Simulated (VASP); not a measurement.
# Ag (R-3m) in VASP: further runs, part 2 of 2

VASP 6.6.1. The steps go on from the part before.

## (3) Single point, PBEsol

This run uses another cell than the first one, of 16.31 Å³/atom, 1.007 times its volume.

Contents of INCAR:

```
SYSTEM = Ag
PREC     = Accurate       ! precision mode
ENCUT    = 520            ! plane-wave cutoff, eV
EDIFF    = 1E-6           ! SCF threshold, eV
ISMEAR   = -1             ! smearing method
SIGMA    = 0.05           ! smearing width, eV
LREAL    = .FALSE.        ! projectors in reciprocal space
LASPH    = .TRUE.         ! aspherical terms in the spheres
NELM     = 80             ! most SCF steps
ALGO     = Normal         ! electronic algorithm
ISIF     = 2              ! what is computed and relaxed
LWAVE    = .FALSE.        ! write WAVECAR
LCHARG   = .TRUE.         ! write CHGCAR
GGA      = PS             ! functional
LELF     = .TRUE.         ! ELF
LVHAR    = .TRUE.       
NBANDS   = 24             ! bands
```

Contents of KPOINTS:

```
Automatic mesh
0
G
  17 17 6
  0 0 0
```

Contents of POSCAR:

```
Ag
1.0
    2.8096315800      0.0000000000      0.0000000000
   -1.4048157900      2.4332123236      0.0000000000
    0.0000000000      0.0000000000      7.1588415793
Ag
3
Direct
    0.0000000000      0.0000000000      0.0000000000
    0.3333333333      0.6666666667      0.3333333333
    0.6666666667      0.3333333333      0.6666666667
```

Potentials or basis: VASP PAW PBE potentials, release 64 (Ag).

Command:

```sh
> cat potpaw_PBE.64/Ag/POTCAR > POTCAR
> mpirun -np 1 vasp_std > vasp.out
```

OUTCAR:

```text
SYSTEM = Ag
   PREC = Accurate
   ENCUT = 520
   EDIFF = 1E-6
   ISMEAR = -1
   LREAL = .FALSE.
   LASPH = .TRUE.
   NELM = 80
   ISIF = 2
   GGA = PS

 ion  position               nearest neighbor table
   1  0.000  0.000  0.000-   2 2.89   3 2.89   3 2.89   2 2.89   3 2.89   2 2.89
   2  0.333  0.667  0.333-   1 2.89   1 2.89   1 2.89   3 2.89   3 2.89   3 2.89
   3  0.667  0.333  0.667-   1 2.89   1 2.89   1 2.89   2 2.89   2 2.89   2 2.89

  LATTYP: Found a hexagonal cell.
 ALAT       =     2.8096315800
 C/A-ratio  =     2.5479645197

  Lattice vectors:

 A1 = (   2.8096315800,   0.0000000000,   0.0000000000)
 A2 = (  -1.4048157900,   2.4332123236,   0.0000000000)
 A3 = (   0.0000000000,   0.0000000000,   7.1588415793)

Analysis of symmetry for initial positions (statically):
=====================================================================
 Subroutine PRICEL returns following result:

  LATTYP: Found a trigonal (rhomboedric) cell.
 ALAT       =     2.8854250907
 COS(alpha) =     0.5259227141

  Lattice vectors:

 A1 = (   1.4048157899,  -0.8110707745,   2.3862805262)
 A2 = (  -0.0000000001,   1.6221415491,   2.3862805262)
 A3 = (  -1.4048157897,  -0.8110707747,   2.3862805269)

   3 primitive cells build up your supercell.

 Routine SETGRP: Setting up the symmetry group for a
 hexagonal supercell.

 Subroutine GETGRP returns: Found 12 space group operations
 (whereof 12 operations were pure point group operations)
 out of a pool of 24 trial point group operations.

The static configuration has the point symmetry D_3d.

Analysis of symmetry for dynamics (positions and initial velocities):
=====================================================================
 Subroutine PRICEL returns following result:

  LATTYP: Found a trigonal (rhomboedric) cell.
 ALAT       =     2.8854250907
 COS(alpha) =     0.5259227141

  Lattice vectors:

 A1 = (   1.4048157899,  -0.8110707745,   2.3862805262)
 A2 = (  -0.0000000001,   1.6221415491,   2.3862805262)
 A3 = (  -1.4048157897,  -0.8110707747,   2.3862805269)

   3 primitive cells build up your supercell.

 Routine SETGRP: Setting up the symmetry group for a
 hexagonal supercell.

 Subroutine GETGRP returns: Found 12 space group operations
 (whereof 12 operations were pure point group operations)
 out of a pool of 24 trial point group operations.

The dynamic configuration has the point symmetry D_3d.

 Subroutine INISYM returns: Found 12 space group operations
 (whereof 12 operations are pure point group operations),
 and found     3 'primitive' translations

----------------------------------------------------------------------------------------

                                     Primitive cell

  volume of cell :      16.3136

  direct lattice vectors                    reciprocal lattice vectors
     1.404815790 -0.811070774  2.386280526     0.355918551 -0.205489671  0.139687405
    -0.000000000  1.622141549  2.386280526    -0.000000000  0.410979342  0.139687405
    -1.404815790 -0.811070775  2.386280527    -0.355918551 -0.205489671  0.139687405

  length of vectors
     2.885425091  2.885425091  2.885425091     0.434069799  0.434069799  0.434069799

  position of ions in fractional coordinates (direct lattice)
     0.000000000  0.000000000  0.000000000

  ion indices of the primitive-cell ions
   primitive index   ion index
                 1           1

----------------------------------------------------------------------------------------

 KPOINTS: Automatic mesh

Automatic generation of k-mesh.
 Grid dimensions read from file:
 generate k-points for:   17   17    6

 Generating k-lattice:

  Cartesian coordinates                     Fractional coordinates (reciprocal lattice)
     0.020936385  0.012087628  0.000000000     0.058823529  0.000000000  0.000000000
     0.000000000  0.024175255  0.000000000     0.000000000  0.058823529  0.000000000
     0.000000000  0.000000000  0.023281234     0.000000000  0.000000000  0.166666667

  Length of vectors
     0.024175255  0.024175255  0.023281234

  Shift w.r.t. Gamma in fractional coordinates (k-lattice)
     0.000000000  0.000000000  0.000000000

 Subroutine IBZKPT returns following result:
 ===========================================

 Found    180 irreducible k-points:

 Following reciprocal coordinates:
            Coordinates               Weight
  0.000000  0.000000  0.000000      1.000000
  0.058824  0.000000  0.000000      6.000000
  0.117647  0.000000  0.000000      6.000000
  0.176471  0.000000  0.000000      6.000000
  0.235294  0.000000  0.000000      6.000000
  0.294118  0.000000  0.000000      6.000000
[... 16 lines left out ...]
  0.411765  0.117647  0.000000     12.000000
  0.176471  0.176471  0.000000      6.000000
 [... further k-points ...]
   k-points           NKPTS =    180   k-points in BZ     NKDIM =    180   number of bands    NBANDS=     24
   number of dos      NEDOS =    301   number of ions     NIONS =      3
   total plane-waves  NPLWV =  31104
   dimension x,y,z NGX =    24 NGY =   24 NGZ =   54
   dimension x,y,z NGXF=    48 NGYF=   48 NGZF=  108
   ions per type =               3
   NGX,Y,Z   is equivalent  to a cutoff of  14.20, 14.20, 12.54 a.u.
   NGXF,Y,Z  is equivalent  to a cutoff of  28.40, 28.40, 25.08 a.u.
 SYSTEM =  Ag
   PREC   = accura    normal or accurate (medium, high low for compatibility)
   ISTART =      0    job   : 0-new  1-cont  2-samecut
   ICHARG =      2    charge: 1-file 2-atom 10-const
   ISPIN  =      1    spin polarized calculation?
   LNONCOLLINEAR =      F non collinear calculations
   LSORBIT =      F    spin-orbit coupling
   LASPH  =      T    aspherical Exc in radial PAW
   ENCUT  =  520.0 eV  38.22 Ry    6.18 a.u.   5.22  5.22 13.31*2*pi/ulx,y,z
   NELM   =     80;   NELMIN=  2; NELMDL= -5     # of ELM steps
   EDIFF  = 0.1E-05   stopping-criterion for ELM
   LREAL  =      F    real-space projection
   EDIFFG = 0.1E-04   stopping-criterion for IOM
   NSW    =      0    number of steps for IOM
   IBRION =     -1    ionic relax: 0-MD 1-quasi-New 2-CG
   NFREE  =      0    steps in history (QN), initial steepest desc. (CG)
   ISIF   =      2    stress and relaxation
   ISYM   =      2    0-nonsym 1-usesym 2-fastsym
   POTIM  = 0.5000    time-step for ionic-motion
   TEBEG  =    0.0;   TEEND  =   0.0 temperature during run
   PSTRESS=    0.0 pullay stress
   NELECT =      33.0000    total number of electrons
   NUPDOWN=      -1.0000    fix difference up-down
   EMIN   =  10.00;   EMAX   =-10.00  energy-range for DOS
   EFERMI =   0.00;   METHOD = LEGACY
   ISMEAR =    -1;   SIGMA  =   0.05  broadening in eV -4-tet -1-fermi 0-gaus
   EFERMI_NEDOS =   21; number of points for ismear=-14 and -15
   IALGO  =     38    algorithm
   IMIX   =      4    mixing-type and parameters
     AMIX     =   0.40;   BMIX     =  1.00
     AMIX_MAG =   1.60;   BMIX_MAG =  1.00
  volume/ion in A,a.u.               =      16.31       110.09
  Fermi-wavevector in a.u.,A,eV,Ry     =   1.435562  2.712820 28.039425  2.060840
  Thomas-Fermi vector in A             =   2.554847
   LORBIT       =      0    0 simple, 1 ext, 2 COOP (PROOUT), +10 PAW based schemes
   GGA     = PS    functional components
   LHFCALC =     F    Hartree Fock is set to
   AEXX    =    0.0000 exact exchange contribution
   IVDW    =     0    specifies the selected vdW correction
   LEPSILON=     F    determine dielectric tensor
   LRPA    =     F    only Hartree local field effects (RPA)
 non-spin polarized calculation
  energy-cutoff  :      520.00
  volume of cell :       48.94
 maximum number of plane-waves:      1338
 NGX is ok and might be reduce to    24
   NGX = 11   NGY = 11   NGZ = 27

 number of electron      33.0000004 magnetization

 Free energy of the ion-electron system (eV)
  ---------------------------------------------------
  ext. energy  EPLUGINS =         0.00000000
  ---------------------------------------------------
  free energy    TOTEN  =        -9.90573939 eV

  energy without entropy =       -9.89944911  energy(sigma->0) =       -9.90259425

 E-fermi :   8.9085     XC(G=0): -12.6770

 val. band max:        8.8974120928   @ k =  -0.1765   0.4706   0.3333
 cond. band min:       8.9351205348   @ k =   0.0588   0.0588   0.5000
 fundamental gap:      0.0377084419
 Fermi energy:         8.9084657561

 k-point     1 :       0.0000    0.0000    0.0000
  band No.  band energies     occupation
      1       0.6965      2.00000
      2       2.2063      2.00000
      3       2.2063      2.00000
      4       3.7401      2.00000
      5       3.9927      2.00000
      6       3.9927      2.00000
[... 637 lines left out ...]
     23      21.5374      0.00000
     24      21.9146      0.00000

 [... further k-points ...]
[... 5 lines left out ...]
  --------------------------------------------------------------------------------------
  -------------------------------------------------------------------------------------
  Total        1.1943723      1.1943723     -0.0705131      0.0000000     -0.0000000      0.0000000
  in kB       39.1001270     39.1001270     -2.3083854      0.0000000     -0.0000000      0.0000000
  external PRESSURE =      25.2972895 kB  Pullay stress =       0.0000000 kB

 VOLUME and BASIS-vectors are now :
 -----------------------------------------------------------------------------
  energy-cutoff  :      520.00
  volume of cell :       48.94
      direct lattice vectors                 reciprocal lattice vectors
     2.809631580  0.000000000  0.000000000     0.355918551  0.205489671  0.000000000
    -1.404815790  2.433212324  0.000000000     0.000000000  0.410979342  0.000000000
     0.000000000  0.000000000  7.158841579     0.000000000  0.000000000  0.139687405

 POSITION                                       TOTAL-FORCE (eV/Angst)
 -----------------------------------------------------------------------------------
      0.00000      0.00000      0.00000        -0.000000      0.000000      0.000000
     -0.00000      1.62214      2.38628        -0.000000      0.000000      0.000000
      1.40482      0.81107      4.77256         0.000000     -0.000000     -0.000000
 -----------------------------------------------------------------------------------
    total drift:                               -0.000000      0.000000      0.000000

  FREE ENERGIE OF THE ION-ELECTRON SYSTEM (eV)
  ---------------------------------------------------
  free  energy   TOTEN  =        -9.9057393913 eV

  energy  without entropy=       -9.8994491130  energy(sigma->0) =       -9.90259425
```

Run time: 60 s. Hardware: 1 thread of Intel Xeon 6975P-C (Granite Rapids), shared host; peak memory 0.3 GiB.

What came out:

| Property | Result |
| --- | --- |
| Free energy | -9.9057 eV |
| Pressure | 2.5 GPa |
| Band gap on the k mesh | none (metal or under the smearing width) |

Stress tensor (GPa, compression positive):
```
 3.91  0.00  0.00
 0.00  3.91  0.00
 0.00  0.00 -0.23
```

Caveat: the PAW data sets were made with another functional, which shifts forces and pressure a little.
